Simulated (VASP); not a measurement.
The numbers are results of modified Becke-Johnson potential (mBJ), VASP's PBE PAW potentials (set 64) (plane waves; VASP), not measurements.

VASP ran on this input.

File POSCAR:
```
In4As3Sb
1
    6.3038977169     0.0000000000     0.0000000000
    0.0000000000     6.3038977169     0.0000000000
    0.0000000000     0.0000000000     6.3038977169
In Sb As
4 1 3
Direct
  0.9921319495   0.9921319495   0.9921319495
  0.5078680505   0.5078680505   0.9921319495
  0.5078680505   0.9921319495   0.5078680505
  0.9921319495   0.5078680505   0.5078680505
  0.2500000000   0.2500000000   0.2500000000
  0.7500000000   0.7500000000   0.2500000000
  0.7500000000   0.2500000000   0.7500000000
  0.2500000000   0.7500000000   0.7500000000
```

**KPOINTS**
```
Regular mesh
0
gamma
4 4 4
```

**INCAR**
```
ALGO = Normal
PREC = Accurate
EDIFF = 1E-6
ISIF = 0
ENCUT = 400   # plane-wave cut-off (eV)
LMIXTAU = .TRUE.
LASPH = .TRUE.   # aspherical one-centre terms
ISMEAR = 0
NELM = 200
SIGMA = 0.05   # width (eV)
METAGGA = MBJ
LCHARG = .FALSE.
LMAXMIX = 4   # l cut-off of mixed one-centre charges
LWAVE = .FALSE.
LREAL = .FALSE.   # projection in real space or not
SYSTEM = In4As3Sb
```

POTCAR, in this order: In_d Sb As (PBE.64 set). Program: vasp_std. Read from the step before: WAVECAR.

Output of the run:

**OUTCAR**
```
 ion  position               nearest neighbor table
   1  0.992  0.992  0.992-   6 2.70   7 2.70   8 2.70   5 2.82
   2  0.508  0.508  0.992-   6 2.70   7 2.70   8 2.70   5 2.82
   3  0.508  0.992  0.508-   6 2.70   7 2.70   8 2.70   5 2.82
   4  0.992  0.508  0.508-   6 2.70   7 2.70   8 2.70   5 2.82
   5  0.250  0.250  0.250-   1 2.82   2 2.82   3 2.82   4 2.82
   6  0.750  0.750  0.250-   1 2.70   2 2.70   3 2.70   4 2.70
   7  0.750  0.250  0.750-   1 2.70   2 2.70   3 2.70   4 2.70
   8  0.250  0.750  0.750-   1 2.70   2 2.70   3 2.70   4 2.70
  LATTYP: Found a simple cubic cell.
 ALAT       =     6.3038977169
 Subroutine PRICEL returns:
 Original cell was already a primitive cell.
 Subroutine GETGRP returns: Found 24 space group operations
The static configuration has the point symmetry C_3v.
 The point group associated with its full space group is T_d .
The dynamic configuration has the point symmetry C_3v.
 Subroutine INISYM returns: Found 24 space group operations
 Subroutine IBZKPT returns following result:
 Found     10 irreducible k-points:

 Following reciprocal coordinates:
            Coordinates               Weight
  0.000000  0.000000  0.000000      1.000000
  0.250000  0.000000  0.000000      6.000000
  0.500000  0.000000  0.000000      3.000000
  0.250000  0.250000  0.000000     12.000000
  0.500000  0.250000  0.000000     12.000000
  0.500000  0.500000  0.000000      3.000000
  0.250000  0.250000  0.250000      8.000000
  0.500000  0.250000  0.250000     12.000000
  0.500000  0.500000  0.250000      6.000000
  0.500000  0.500000  0.500000      1.000000
   k-points           NKPTS =     10   k-points in BZ     NKDIM =     10   number of bands    NBANDS=     43
   number of dos      NEDOS =    301   number of ions     NIONS =      8
   total plane-waves  NPLWV =  74088
   dimension x,y,z NGX =    42 NGY =   42 NGZ =   42
   dimension x,y,z NGXF=    84 NGYF=   84 NGZF=   84
   ions per type =               4   1   3
   PREC   = accura    normal or accurate (medium, high low for compatibility)
...
```

File OSZICAR:
```
       N       E                     dE             d eps       ncg     rms          rms(c)
DAV:   1     0.177976298790E+04    0.17798E+04   -0.32739E+00  1194   0.145E+01    0.253E+00
DAV:   2     0.177935140919E+04   -0.41158E+00   -0.47156E+00   860   0.151E+01    0.541E+00
DAV:   3     0.177905058165E+04   -0.30083E+00   -0.12820E-01  1151   0.207E+00    0.652E+00
DAV:   4     0.177958048485E+04    0.52990E+00   -0.34692E-02  1051   0.204E+00    0.557E+00
DAV:   5     0.178116867431E+04    0.15882E+01   -0.10164E-01  1114   0.380E+00    0.289E+00
DAV:   6     0.178129152731E+04    0.12285E+00   -0.22717E-02   881   0.119E+00    0.267E+00
DAV:   7     0.178181349806E+04    0.52197E+00   -0.20102E-02   875   0.722E-01    0.162E+00
DAV:   8     0.178192833308E+04    0.11484E+00   -0.10245E-02   883   0.506E-01    0.114E+00
DAV:   9     0.178205233390E+04    0.12400E+00   -0.90181E-03   948   0.480E-01    0.432E-01
DAV:  10     0.178207243239E+04    0.20098E-01   -0.34493E-03   951   0.283E-01    0.208E-01
DAV:  11     0.178202748146E+04   -0.44951E-01   -0.36438E-04   974   0.895E-02    0.590E-02
DAV:  12     0.178204671191E+04    0.19230E-01   -0.32805E-04   890   0.925E-02    0.861E-02
DAV:  13     0.178205182482E+04    0.51129E-02   -0.62849E-05  1102   0.356E-02    0.107E-01
DAV:  14     0.178205212785E+04    0.30302E-03   -0.80816E-06   889   0.150E-02    0.105E-01
DAV:  15     0.178204150095E+04   -0.10627E-01   -0.77801E-06   755   0.211E-02    0.134E-01
DAV:  16     0.178204685379E+04    0.53528E-02   -0.15782E-05  1001   0.281E-02    0.419E-02
DAV:  17     0.178203992851E+04   -0.69253E-02   -0.34450E-05   818   0.297E-02    0.450E-02
DAV:  18     0.178203869700E+04   -0.12315E-02   -0.22710E-06   662   0.820E-03    0.211E-02
DAV:  19     0.178203680979E+04   -0.18872E-02   -0.54228E-07   492   0.406E-03    0.125E-02
DAV:  20     0.178203517632E+04   -0.16335E-02   -0.49293E-07   495   0.551E-03    0.286E-03
DAV:  21     0.178203462665E+04   -0.54967E-03   -0.27010E-07   478   0.442E-03    0.180E-03
DAV:  22     0.178203477940E+04    0.15275E-03   -0.75031E-08   466   0.184E-03    0.360E-03
DAV:  23     0.178203453580E+04   -0.24360E-03   -0.35270E-08   466   0.124E-03    0.323E-03
DAV:  24     0.178203455556E+04    0.19765E-04   -0.14307E-08   463   0.949E-04    0.344E-03
DAV:  25     0.178203448031E+04   -0.75254E-04   -0.11062E-08   466   0.606E-04    0.292E-03
DAV:  26     0.178203457619E+04    0.95887E-04   -0.16803E-08   460   0.852E-04    0.151E-03
DAV:  27     0.178203437230E+04   -0.20390E-03   -0.76686E-09   466   0.603E-04    0.311E-04
DAV:  28     0.178203435451E+04   -0.17784E-04   -0.40919E-09   466   0.482E-04    0.431E-04
DAV:  29     0.178203435563E+04    0.11209E-05   -0.20955E-09   466   0.272E-04    0.527E-04
DAV:  30     0.178203440488E+04    0.49246E-04   -0.16649E-09   466   0.268E-04    0.680E-04
DAV:  31     0.178203439865E+04   -0.62261E-05   -0.12045E-09   466   0.200E-04    0.824E-04
DAV:  32     0.178203439921E+04    0.55499E-06   -0.85231E-10   466   0.167E-04
   1 F= 0.17820344E+04 E0= 0.17820345E+04  d E =-.299787E-03
```

OUTCAR:
```
------------------------ aborting loop because EDIFF is reached ----------------------------------------
  volume of cell :      250.51
      direct lattice vectors                 reciprocal lattice vectors
     6.303897717  0.000000000  0.000000000     0.158632015  0.000000000  0.000000000
     0.000000000  6.303897717  0.000000000     0.000000000  0.158632015  0.000000000
     0.000000000  0.000000000  6.303897717     0.000000000  0.000000000  0.158632015
 POSITION                                       TOTAL-FORCE (eV/Angst)
 -----------------------------------------------------------------------------------
      6.25430      6.25430      6.25430         0.275468      0.275468      0.275468
      3.20155      3.20155      6.25430        -0.275468     -0.275468      0.275468
      3.20155      6.25430      3.20155        -0.275468      0.275468     -0.275468
      6.25430      3.20155      3.20155         0.275468     -0.275468     -0.275468
      1.57597      1.57597      1.57597         0.000000      0.000000      0.000000
      4.72792      4.72792      1.57597         0.000000     -0.000000      0.000000
      4.72792      1.57597      4.72792        -0.000000      0.000000     -0.000000
      1.57597      4.72792      4.72792        -0.000000      0.000000      0.000000
 -----------------------------------------------------------------------------------
    total drift:                                0.000000      0.000000      0.000000
  FREE ENERGIE OF THE ION-ELECTRON SYSTEM (eV)
  ---------------------------------------------------
  free  energy   TOTEN  =      1782.0343992088 eV

  energy  without entropy=     1782.0346989957  energy(sigma->0) =     1782.03454910

     CMBJ =    1.0000

     CMBJA=   -0.0120

     CMBJB=    1.0230

     CMBJE=    0.5000

    CMBJ =    1.2208
```
(Selected blocks of OUTCAR.)

### OUTCAR
```
 val. band max:        4.0140886071   @ k =   0.0000   0.0000   0.0000

 cond. band min:       4.1406362922   @ k =   0.0000   0.0000   0.0000


 Fermi energy:         4.0862343164

 k-point     1 :       0.0000    0.0000    0.0000
  band No.  band energies     occupation
      1     -10.8859      2.00000
      2     -10.8859      2.00000
      3     -10.8825      2.00000
      4     -10.7928      2.00000
      5     -10.7928      2.00000
      6     -10.7927      2.00000
      7     -10.7508      2.00000
      8     -10.7508      2.00000
      9     -10.7508      2.00000
     10     -10.7335      2.00000
     11     -10.7335      2.00000
     12     -10.7335      2.00000
     13     -10.6951      2.00000
     14     -10.6951      2.00000
     15     -10.6951      2.00000
     16     -10.6773      2.00000
     17     -10.6773      2.00000
     18     -10.6629      2.00000
     19     -10.6629      2.00000
     20     -10.6629      2.00000
     21      -7.0056      2.00000
     22      -5.6146      2.00000
     23      -5.6145      2.00000
     24      -4.4206      2.00000
     25      -1.2321      2.00000
     26      -1.2321      2.00000
     27      -1.2321      2.00000
     28       1.9843      2.00000
     29       1.9843      2.00000
     30       1.9843      2.00000
     31       2.0619      2.00000
     32       2.0619      2.00000
     33       2.0619      2.00000
     34       4.0141      1.95871
     35       4.0141      1.95871
     36       4.0141      1.95871
     37       4.1406      0.12387
     38       6.1473      0.00000
     39       6.2498      0.00000
     40       6.2498      0.00000
     41       6.3280      0.00000
     42       6.3280      0.00000
     43       6.3280      0.00000

 k-point     2 :       0.2500    0.0000    0.0000
  band No.  band energies     occupation
      1     -10.8802      2.00000
      2     -10.8766      2.00000
      3     -10.8723      2.00000
      4     -10.8065      2.00000
      5     -10.7869      2.00000
...
```

mBJ is a potential without an energy functional, so only the levels count. Unless said otherwise, spin-orbit coupling is left out, though it shifts the bands of the heavy elements here.

The cell's shape comes from a PBE relaxation.
